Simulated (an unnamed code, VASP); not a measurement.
# K2NaBF6: VASP beside the unnamed code, part 2 of 2

One calculation is typed for both programs; each brings its own data sets. How far apart do they land? The cell is invented: As first built, before any earlier steps moved the atoms or strained the cell (in the runner's words): B for Ga in the K2NaGaF6 structure of space group Fm-3m. It may not be a known or stable phase. The two relaxations start from unlike cells of this crystal (the structure described is the unnamed code's start), so only their ends are compared.

VASP 6.6.1 and the unnamed code.

So far: The starting structure; the unnamed code: relaxation of cell and atoms, PBE.

### 3. VASP: relaxation of cell and atoms, PBE

Level of this step: PBE; plane waves and PAW (K_sv, Na_pv, B, F); invented cell (VASP).

Its own start cell and the same functional, mesh and smearing now go to VASP, with its own data sets.

Lines of VASP's logs that name or quote its potential files are left out.

The input, INCAR:

```
SYSTEM = K2NaBF6
PREC = Accurate
ENCUT = 600
EDIFF = 1E-07
NELM = 120
ISMEAR = 0
SIGMA = 0.03
LREAL = .FALSE.
ALGO = Normal
GGA = PE
NBANDS = 45
LORBIT = 11
LWAVE = .FALSE.
LCHARG = .FALSE.
ISIF = 3
IBRION = 2
NSW = 80
EDIFFG = -0.005
LASPH = .TRUE.
GGA_COMPAT = .FALSE.
NELMIN = 4
EFERMI = MIDGAP
KPAR = 2
```

The input, POSCAR:

```
K2NaBF6
1.0
    0.0000000000      3.9715797329      3.9715797329
    3.9715797329      0.0000000000      3.9715797329
    3.9715797329      3.9715797329      0.0000000000
K Na B F
2 1 1 6
Direct
    0.7499999393      0.7499999393      0.7499999393
    0.2499999393      0.2499999393      0.2499999393
    0.5000000000      0.5000000000      0.5000000000
    0.0000000000      0.0000000000      0.0000000000
    0.7916347434      0.2083652566      0.2083652566
    0.2083652566      0.2083652566      0.7916347434
    0.2083653780      0.7916346220      0.7916346220
    0.2083652566      0.7916347434      0.2083652566
    0.7916346220      0.2083653780      0.7916346220
    0.7916346220      0.7916346220      0.2083653780
```

The input, KPOINTS:

```
Automatic mesh
0
Gamma
6 6 6
0 0 0
```

PAW data sets: K_sv, Na_pv, B and F (PBE family, release 64).

On the command line:

```
$ mpirun -np 2 vasp_std
```

Numbers of over 12 decimals in the logs are rounded to 6 here.

Log:

```text
[banner, memory and clock lines left out]
running    2 mpi-ranks, on    1 nodes
 distrk:  each k-point on    1 cores,    2 groups
 distr:  one band on    1 cores,    1 groups

 POSCAR found type information on POSCAR K NaB F
 POSCAR found :  4 types and      10 ions
 LDA part: xc-table for (Slater+PW92), standard interpolation
 POSCAR, INCAR and KPOINTS ok, starting setup
 FFT: planning ... GRIDC
 FFT: planning ... GRID_SOFT
 FFT: planning ... GRID
 WAVECAR not read
 entering main loop
       N       E                     dE             d eps       ncg     rms          rms(c)
DAV:   1     0.804971200159E+03    0.80497E+03   -0.40940E+04  1440   0.183E+03
DAV:   2     0.283359116004E+02   -0.77664E+03   -0.74144E+03  1648   0.488E+02
DAV:   3    -0.465950313384E+02   -0.74931E+02   -0.74408E+02  1503   0.160E+02
DAV:   4    -0.507588968642E+02   -0.41639E+01   -0.41478E+01  2312   0.303E+01
DAV:   5    -0.508410018487E+02   -0.82105E-01   -0.82034E-01  2096   0.393E+00    0.122E+01
DAV:   6    -0.470694534762E+02    0.37715E+01   -0.15027E+01  1844   0.198E+01    0.518E+00
DAV:   7    -0.470433263128E+02    0.26127E-01   -0.65622E-01  2088   0.439E+00    0.318E+00
DAV:   8    -0.470295897683E+02    0.13737E-01   -0.12705E-01  1990   0.345E+00    0.356E-01
DAV:   9    -0.470319058005E+02   -0.23160E-02   -0.35544E-02  2240   0.122E+00    0.202E-01
DAV:  10    -0.470328459450E+02   -0.94014E-03   -0.37169E-03  1803   0.353E-01    0.883E-02
DAV:  11    -0.470329341994E+02   -0.88254E-04   -0.20698E-04  2048   0.105E-01    0.401E-02
DAV:  12    -0.470329482850E+02   -0.14086E-04   -0.26965E-05  1947   0.602E-02    0.364E-03
DAV:  13    -0.470329489596E+02   -0.67458E-06   -0.56847E-06  2024   0.124E-02    0.140E-03
DAV:  14    -0.470329488696E+02    0.89982E-07   -0.27148E-07  1507   0.403E-03
   1 F= -.47032949E+02 E0= -.47032949E+02  d E =-.470329E+02
[...]
2 F= -.47032974E+02 E0= -.47032974E+02  d E =-.253587E-04
[...]
3 F= -.47032974E+02 E0= -.47032974E+02  d E =-.255344E-04
 curvature:  -0.42 expect dE=-0.459E-05 dE for cont linesearch -0.182E-07
 trial: gam= 0.20587 g(F)=  0.103E-04 g(S)=  0.564E-06 ort =-0.161E-05 (trialstep = 0.971E+00)
 search vector abs. value=  0.128E-04
 bond charge predicted
       N       E                     dE             d eps       ncg     rms          rms(c)
DAV:   1    -0.470330281221E+02   -0.53753E-04   -0.35343E-03  1506   0.367E-01    0.539E-02
DAV:   2    -0.470329882656E+02    0.39857E-04   -0.20331E-04  1971   0.849E-02    0.148E-02
DAV:   3    -0.470329850875E+02    0.31781E-05   -0.12510E-05  1900   0.223E-02    0.669E-03
DAV:   4    -0.470329842087E+02    0.87880E-06   -0.29029E-06  1979   0.107E-02    0.415E-03
DAV:   5    -0.470329835251E+02    0.68360E-06   -0.46582E-07  1677   0.440E-03    0.105E-03
DAV:   6    -0.470329833695E+02    0.15559E-06   -0.98970E-08   925   0.247E-03    0.275E-04
DAV:   7    -0.470329833165E+02    0.52945E-07   -0.32120E-08   880   0.103E-03
   4 F= -.47032983E+02 E0= -.47032983E+02  d E =-.891254E-05
 trial-energy change:   -0.000009  1 .order   -0.000008   -0.000010   -0.000006
 step:   1.3741(harm=  2.1304)  dis= 0.00034  next Energy=   -47.032985 (dE=-0.101E-04)
 reached required accuracy - stopping structural energy minimisation
```

Parts of OUTCAR (step 3):

```text
ion  position               nearest neighbor table
   1  0.750  0.750  0.750-  10 2.83   9 2.83   7 2.83   5 2.83   6 2.83   8 2.83   6 2.83   5 2.83
                             8 2.83   7 2.83   9 2.83  10 2.83
   2  0.250  0.250  0.250-   5 2.83   6 2.83   8 2.83  10 2.83   7 2.83   9 2.83   9 2.83  10 2.83
                             7 2.83   6 2.83   8 2.83   5 2.83
   3  0.500  0.500  0.500-   7 2.32   9 2.32  10 2.32   8 2.32   6 2.32   5 2.32
   4  0.000  0.000  0.000-   5 1.66   6 1.66   8 1.66   7 1.66   9 1.66  10 1.66
   5  0.792  0.208  0.208-   4 1.66   3 2.32   2 2.83   1 2.83   1 2.83   2 2.83
   6  0.208  0.208  0.792-   4 1.66   3 2.32   2 2.83   1 2.83   1 2.83   2 2.83
   7  0.208  0.792  0.792-   4 1.66   3 2.32   1 2.83   2 2.83   2 2.83   1 2.83
   8  0.208  0.792  0.208-   4 1.66   3 2.32   2 2.83   1 2.83   1 2.83   2 2.83
   9  0.792  0.208  0.792-   4 1.66   3 2.32   1 2.83   2 2.83   2 2.83   1 2.83
  10  0.792  0.792  0.208-   4 1.66   3 2.32   1 2.83   2 2.83   2 2.83   1 2.83

  LATTYP: Found a face centered cubic cell.
 ALAT       =     7.9431594658

 Subroutine GETGRP returns: Found 48 space group operations
 (whereof 48 operations were pure point group operations)

The static configuration has the point symmetry O_h .

 Found     16 irreducible k-points:

   k-points           NKPTS =     16   k-points in BZ     NKDIM =     16   number of bands    NBANDS=     45

   dimension x,y,z NGX =    48 NGY =   48 NGZ =   48
   dimension x,y,z NGXF=    96 NGYF=   96 NGZF=   96

   ENCUT  =  600.0 eV  44.10 Ry    6.64 a.u.  11.22 11.22 11.22*2*pi/ulx,y,z

   NELECT =      70.0000    total number of electrons

 k-points in reciprocal lattice and weights: Automatic mesh
   0.00000000  0.00000000  0.00000000       0.005
   0.16666667  0.00000000  0.00000000       0.037
   0.33333333  0.00000000  0.00000000       0.037
   0.50000000  0.00000000  0.00000000       0.019
   0.16666667  0.16666667  0.00000000       0.028
   0.33333333  0.16666667  0.00000000       0.111
   0.50000000  0.16666667  0.00000000       0.111
  -0.33333333  0.16666667  0.00000000       0.111
  -0.16666667  0.16666667  0.00000000       0.056
[...]
-0.33333333  0.33333333  0.16666667       0.111
  -0.33333333  0.50000000  0.16666667       0.056

 average (electrostatic) potential at core
       1 -34.7798       2 -34.7798       3 -47.3488       4 -34.2099       5 -77.9869
       6 -77.9869       7 -77.9869       8 -77.9869       9 -77.9869      10 -77.9869

 E-fermi :   1.8917

 k-point     1 :       0.0000    0.0000    0.0000
  band No.  band energies     occupation
    ...
     31      -2.1570      2.00000
     32      -2.1570      2.00000
     33      -1.4554      2.00000
     34      -1.4554      2.00000
     35      -1.4554      2.00000
     36       5.2388      0.00000
     37       8.3242      0.00000
     38       8.3242      0.00000
     39       8.4893      0.00000
     40       8.4893      0.00000
    ...

 k-point     2 :       0.1667    0.0000    0.0000
  band No.  band energies     occupation
    ...
     31      -2.1751      2.00000
     32      -2.1751      2.00000
     33      -1.5025      2.00000
     34      -1.5025      2.00000
     35      -1.4814      2.00000
     36       5.5762      0.00000
     37       8.3976      0.00000
     38       8.4789      0.00000
     39       8.4789      0.00000
     40       8.7622      0.00000
    ...

 k-point     3 :       0.3333    0.0000    0.0000
  band No.  band energies     occupation
    ...
     31      -2.2098      2.00000
     32      -2.2098      2.00000
     33      -1.5869      2.00000
     34      -1.5869      2.00000
     35      -1.5383      2.00000
     36       6.3932      0.00000
     37       8.1185      0.00000
     38       8.8929      0.00000
     39       8.8929      0.00000
     40       9.4063      0.00000
    ...

  Total        0.0046518      0.0046518      0.0046518      0.0000000      0.0000000      0.0000000
  in kB        0.0594245      0.0594245      0.0594245      0.0000000      0.0000000      0.0000000
  external PRESSURE =       0.0594245 kB  Pullay stress =       0.0000000 kB

  energy-cutoff  :      600.00
  volume of cell :      125.42
      direct lattice vectors                 reciprocal lattice vectors
     0.000000000  3.972944879  3.972944879    -0.125851230  0.125851230  0.125851230
     3.972944879  0.000000000  3.972944879     0.125851230 -0.125851230  0.125851230
     3.972944879  3.972944879 -0.000000000     0.125851230  0.125851230 -0.125851230

 POSITION                                       TOTAL-FORCE (eV/Angst)
 -----------------------------------------------------------------------------------
      5.95942      5.95942      5.95942        -0.000000     -0.000000     -0.000000
      1.98647      1.98647      1.98647         0.000000      0.000000      0.000000
      3.97294      3.97294      3.97294        -0.000000     -0.000000     -0.000000
      0.00000      3.97294      3.97294        -0.000000     -0.000000      0.000000
      1.65558      3.97294      3.97294        -0.003013      0.000000      0.000000
      3.97294      3.97294      1.65558        -0.000000     -0.000000     -0.003013
      6.29031      3.97294      3.97294         0.003013     -0.000000      0.000000
      3.97294      1.65558      3.97294        -0.000000     -0.003013      0.000000
      3.97294      6.29031      3.97294        -0.000000      0.003013     -0.000000
      3.97294      3.97294      6.29031        -0.000000      0.000000      0.003013
 -----------------------------------------------------------------------------------
    total drift:                                0.002167      0.002167      0.002167

  FREE ENERGIE OF THE ION-ELECTRON SYSTEM (eV)
  ---------------------------------------------------
  free  energy   TOTEN  =       -47.0329833165 eV

  energy  without entropy=      -47.0329833165  energy(sigma->0) =      -47.03298332

 reached required accuracy - stopping structural energy minimisation

 total charge
# of ion       s       p       d       tot
------------------------------------------
    1        1.955   5.594   0.025   7.575
    2        1.955   5.594   0.025   7.575
    3        0.039   5.985   0.000   6.024
    4        0.506   0.891   0.000   1.397
    5        1.732   4.387   0.000   6.120
    6        1.732   4.387   0.000   6.120
    7        1.732   4.387   0.000   6.120
    8        1.732   4.387   0.000   6.120
    9        1.732   4.387   0.000   6.120
   10        1.732   4.387   0.000   6.120
--------------------------------------------------
tot         14.848  44.389   0.050  59.288

[... 3 further parts left out ...]
```

CONTCAR:

```
K2NaBF6
   1.00000000000000
     0.0000000000000000    3.9729448794761768    3.9729448794761768
     3.9729448794761768    0.0000000000000000    3.9729448794761768
     3.9729448794761768    3.9729448794761768   -0.0000000000000000
  K               Na              B               F
     2     1     1     6
Direct
     0.7499999392999968    0.7499999392999968    0.7499999392999968
     0.2499999392999968    0.2499999392999968    0.2499999392999968
     0.5000000000000000    0.5000000000000000    0.5000000000000000
     1.0000000000000000    0.0000000000000000    0.0000000000000000
     0.7916431862538249    0.2083568137461751    0.2083568137461751
     0.2083568137461751    0.2083568137461751    0.7916431862538249
     0.2083569351461816    0.7916430648538184    0.7916430648538184
     0.2083568137461751    0.7916431862538249    0.2083568137461751
     0.7916430648538184    0.2083569351461816    0.7916430648538184
     0.7916430648538184    0.7916430648538184    0.2083569351461816
```

### 4. Side by side

Known differences besides the potentials themselves: the data sets hold 72 valence electrons in the unnamed code (on its default PAW (the set named soft_2) files) and 70 in VASP; the cutoff is 420 eV in the unnamed code and 600 eV in VASP; the unnamed code adds a Pulay correction to the stress that steers its cell, VASP none. Total energies have different zeros and are not compared.

Compared:

| quantity | unnamed code | VASP | difference |
| --- | --- | --- | --- |
| volume (Å³) | 126.06 | 125.42 | +0.51 % |
| edge a after relaxation, in the typed setting (Å) | 5.628 | 5.619 | +0.17 % |

### 5. Outcome

```json
{
  "difference in volume (relaxation of cell and atoms, PBE)": "0.51 %"
}
```

What this shows: The difference in volume is 0.51 % (relaxation of cell and atoms, PBE), within the 1.2 % picked in this series as the mark of a large difference, as far as the stopping tolerances let one tell. The data sets hold unlike numbers of valence electrons (72 in the unnamed code and 70 in VASP), so part of the differences may come from the potentials. Such differences can come from data sets, numerical settings and the points named under the comparisons, not from the functional's error against experiment.

[Lines on the potential files, build, host, timing and source positions are cut from VASP's logs without a mark.]

[Logs are printed without paths, hosts, clocks, repeated set-up lines and the standing remarks that a program may print on its own settings, such as how far it seeks lower states.]

[Hosts, paths, dates, database ids (printed as entryN), source tags and the programs' standing remarks are cut or masked in the printed files.]

[VASP runs that did not converge can be left out without a line of their own.]
